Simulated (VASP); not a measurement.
# TaTeSe in VASP: notebook

One slab, TaTeSe, is run at these levels: PBE+D3(BJ); tasks: single point.

Program: VASP 6.6.1. These are calculated values, not measurements. Logs are shortened: lines on timing, memory, paths and dates and some standing lists are left out, and cuts for length are marked.

## Step 1: Starting point

The cell holds a slab with vacuum, 3 atoms: a = 3.522 Å, b = 3.522 Å, c = 32.000 Å, α = 90.00°, β = 90.00°, γ = 120.00°.

The cell was built by a generator and needn't be a form met in nature.

## Step 2: Single point, PBE+D3(BJ)

INCAR

```
PREC = Accurate
ENCUT = 520
EDIFF = 1E-6
ISMEAR = 0
SIGMA = 0.1
LREAL = F
LASPH = T
NELM = 100
ALGO = Normal
ISIF = 2
LWAVE = F
LCHARG = F
LDIPOL = T
IDIPOL = 3
DIPOL = 0.5 0.5 0.500
GGA = PE
IVDW = 12
NBANDS = 18
```

KPOINTS

```
regular mesh
0
Gamma
  6 6 1
```

POSCAR

```
TaTeSe
1.0
    3.5219494105      0.0000000000      0.0000000000
   -1.7609747053      3.0500976604      0.0000000000
    0.0000000000      0.0000000000     32.0000000000
Ta Se Te
1 1 1
Direct
    0.0000000000      0.0000000000      0.5030042125
    0.3333333333      0.6666666667      0.5538311928
    0.6666666667      0.3333333333      0.4431645948
```

Potentials or basis: VASP PAW PBE potentials, release 64 (Ta_pv, Se, Te).

Started as:

```
$ cat potpaw_PBE.64/Ta_pv/POTCAR potpaw_PBE.64/Se/POTCAR potpaw_PBE.64/Te/POTCAR > POTCAR
$ mpirun -np 1 vasp_std > vasp.out
```

OUTCAR:

```text
PREC = Accurate
   ENCUT = 520
   EDIFF = 1E-6
   ISMEAR = 0
   LREAL = F
   LASPH = T
   NELM = 100
   ISIF = 2
   GGA = PE
   IVDW = 12
 IVDW          = 12

 ion  position               nearest neighbor table
   1  0.000  0.000  0.503-   2 2.60   2 2.60   2 2.60   3 2.79   3 2.79   3 2.79
   2  0.333  0.667  0.554-   1 2.60   1 2.60   1 2.60
   3  0.667  0.333  0.443-   1 2.79   1 2.79   1 2.79

  LATTYP: Found a hexagonal cell.
 ALAT       =     3.5219494105
 C/A-ratio  =     9.0858772430

  Lattice vectors:

 A1 = (   3.5219494105,   0.0000000000,   0.0000000000)
 A2 = (  -1.7609747053,   3.0500976604,   0.0000000000)
 A3 = (   0.0000000000,   0.0000000000,  32.0000000000)

Analysis of symmetry for initial positions (statically):
=====================================================================
 Subroutine PRICEL returns:
 Original cell was already a primitive cell.

 Routine SETGRP: Setting up the symmetry group for a
 hexagonal supercell.

 Subroutine GETGRP returns: Found  6 space group operations
 (whereof  6 operations were pure point group operations)
 out of a pool of 24 trial point group operations.

The static configuration has the point symmetry C_3v.

Analysis of symmetry for dynamics (positions and initial velocities):
=====================================================================
 Subroutine PRICEL returns:
 Original cell was already a primitive cell.

 Routine SETGRP: Setting up the symmetry group for a
 hexagonal supercell.

 Subroutine GETGRP returns: Found  6 space group operations
 (whereof  6 operations were pure point group operations)
 out of a pool of 24 trial point group operations.

The dynamic configuration has the point symmetry C_3v.

 Subroutine INISYM returns: Found  6 space group operations
 (whereof  6 operations are pure point group operations),
 and found     1 'primitive' translations

----------------------------------------------------------------------------------------

                                     Primitive cell

  volume of cell :     343.7533

  direct lattice vectors                    reciprocal lattice vectors
     3.521949410  0.000000000  0.000000000     0.283933664  0.163929177  0.000000000
    -1.760974705  3.050097660  0.000000000     0.000000000  0.327858354  0.000000000
     0.000000000  0.000000000 32.000000000     0.000000000  0.000000000  0.031250000

  length of vectors
     3.521949410  3.521949411 32.000000000     0.327858355  0.327858354  0.031250000

[... 70 lines left out ...]
   ISIF   =      2    stress and relaxation
   ISYM   =      2    0-nonsym 1-usesym 2-fastsym
   POTIM  = 0.5000    time-step for ionic-motion
   TEBEG  =    0.0;   TEEND  =   0.0 temperature during run
   PSTRESS=    0.0 pullay stress
   NELECT =      23.0000    total number of electrons
   NUPDOWN=      -1.0000    fix difference up-down
   EMIN   =  10.00;   EMAX   =-10.00  energy-range for DOS
   EFERMI =   0.00;   METHOD = LEGACY
   ISMEAR =     0;   SIGMA  =   0.10  broadening in eV -4-tet -1-fermi 0-gaus
   EFERMI_NEDOS =   21; number of points for ismear=-14 and -15
   IALGO  =     38    algorithm
   IMIX   =      4    mixing-type and parameters
     AMIX     =   0.40;   BMIX     =  1.00
     AMIX_MAG =   1.60;   BMIX_MAG =  1.00
  volume/ion in A,a.u.               =     114.58       773.25
  Fermi-wavevector in a.u.,A,eV,Ry     =   0.664612  1.255935  6.009826  0.441710
  Thomas-Fermi vector in A             =   1.738354
   LORBIT       =      0    0 simple, 1 ext, 2 COOP (PROOUT), +10 PAW based schemes
   GGA     = PE    functional components
   LHFCALC =     F    Hartree Fock is set to
   AEXX    =    0.0000 exact exchange contribution
   IVDW    =    12    specifies the selected vdW correction
   LEPSILON=     F    determine dielectric tensor
   LRPA    =     F    only Hartree local field effects (RPA)
 non-spin polarized calculation
 Gauss-broadening in eV      SIGMA  =   0.10
  energy-cutoff  :      520.00
  volume of cell :      343.75
 maximum number of plane-waves:      9395
 NGX is ok and might be reduce to    28
   NGX = 13   NGY = 13   NGZ =119

 number of electron      23.0000000 magnetization

 dipolmoment           0.000000      0.000000      0.034726 electrons x Angstroem

 Free energy of the ion-electron system (eV)
  ---------------------------------------------------
  ext. energy  EPLUGINS =         0.00000000
  ---------------------------------------------------
  free energy    TOTEN  =       -20.02286064 eV

  energy without entropy =      -20.00152082  energy(sigma->0) =      -20.01219073

 E-fermi :  -2.1679     XC(G=0):  -2.5418

 val. band max:       -2.3112079395   @ k =   0.0000   0.0000   0.0000
 cond. band min:      -2.1258001714   @ k =   0.1667   0.1667   0.0000
 fundamental gap:      0.1854077681
 Fermi energy:        -2.1679026561

 k-point     1 :       0.0000    0.0000    0.0000
  band No.  band energies     occupation
      1     -37.3753      2.00000
      2     -37.3753      2.00000
      3     -37.3115      2.00000
      4     -16.4230      2.00000
      5     -14.9254      2.00000
      6      -8.1858      2.00000
[... 124 lines left out ...]
      5     -13.0334      2.00000
      6      -7.4229      2.00000
[... 10 lines left out ...]
     17       2.1565      0.00000
     18       4.6851      0.00000

------------------------ aborting loop because EDIFF is reached ----------------------------------------

 vacuum level on the upper side and lower side of the slab       (xc-potential included)         0.281        -0.294

 Edisp (eV)   -1.03422

 E8    (eV) :    -0.5110

  FORCE on cell =-STRESS in cart. coord.  units (eV):
  Direction    XX          YY          ZZ          XY          YZ          ZX
  --------------------------------------------------------------------------------------
  -------------------------------------------------------------------------------------
  Total       0.04230     0.04230     0.06864    -0.00000    -0.00000     0.00000
  in kB       0.19717     0.19717     0.31993    -0.00000    -0.00000     0.00000
  external pressure =        0.24 kB  Pullay stress =        0.00 kB

 VOLUME and BASIS-vectors are now :
 -----------------------------------------------------------------------------
  energy-cutoff  :      520.00
  volume of cell :      343.75
      direct lattice vectors                 reciprocal lattice vectors
     3.521949410  0.000000000  0.000000000     0.283933664  0.163929177  0.000000000
    -1.760974705  3.050097660  0.000000000     0.000000000  0.327858354  0.000000000
     0.000000000  0.000000000 32.000000000     0.000000000  0.000000000  0.031250000

 POSITION                                       TOTAL-FORCE (eV/Angst)
 -----------------------------------------------------------------------------------
      0.00000      0.00000     16.09613         0.000000     -0.000000     -0.005283
     -0.00000      2.03340     17.72260        -0.000000      0.000000      0.024666
      1.76097      1.01670     14.18127        -0.000000      0.000000     -0.019383
 -----------------------------------------------------------------------------------
    total drift:                                0.000000      0.000000      0.000007

  FREE ENERGIE OF THE ION-ELECTRON SYSTEM (eV)
  ---------------------------------------------------
  free  energy   TOTEN  =       -21.0570816668 eV

  energy  without entropy=      -21.0357418409  energy(sigma->0) =      -21.04641175

 vacuum level on the upper side and lower side of the slab         2.483         1.898
```

stdout:

```text
POSCAR found type information on POSCAR TaSeTe
 POSCAR found :  3 types and       3 ions
 scaLAPACK will be used
 LDA part: xc-table for (Slater+PW92), standard interpolation
 POSCAR, INCAR and KPOINTS ok, starting setup
 FFT: planning ... GRIDC
 FFT: planning ... GRID_SOFT
 FFT: planning ... GRID
 WAVECAR not read
 entering main loop
```

It took 84 s on 1 thread of Intel Xeon Platinum 8259CL at 2.50GHz (Skylake/Cascade Lake), shared host; peak memory 0.47 GiB.

Results:

```yaml
Free_energy: -21.0571 eV
Largest_force: 0.025 eV/Å
Band_gap_on_the_k_mesh: none (metal or under the smearing width)
Dispersion_energy_per_atom: -0.345 eV
```

Forces in eV/Å, atoms in the order of the input:
```
Ta   0.000  0.000 -0.005
Se   0.000  0.000  0.025
Te   0.000  0.000 -0.019
```

Levels at points of the mesh, in eV from the Fermi level:
| k point | band 8 | band 9 | band 10 | band 11 | band 12 | band 13 | band 14 | band 15 |
| --- | --- | --- | --- | --- | --- | --- | --- | --- |
| (0.00, 0.00, 0.00) | -2.76 | -2.76 | -0.14 | 0.16 | 0.16 | 0.66 | 0.66 | 3.33 |
| (0.50, 0.00, 0.00) | -3.91 | -3.04 | -2.66 | -1.21 | -1.08 | 2.15 | 2.42 | 3.09 |

The run has no spin-orbit coupling, so splittings on Ta, Te are missing.

[end of part 1 of 2]
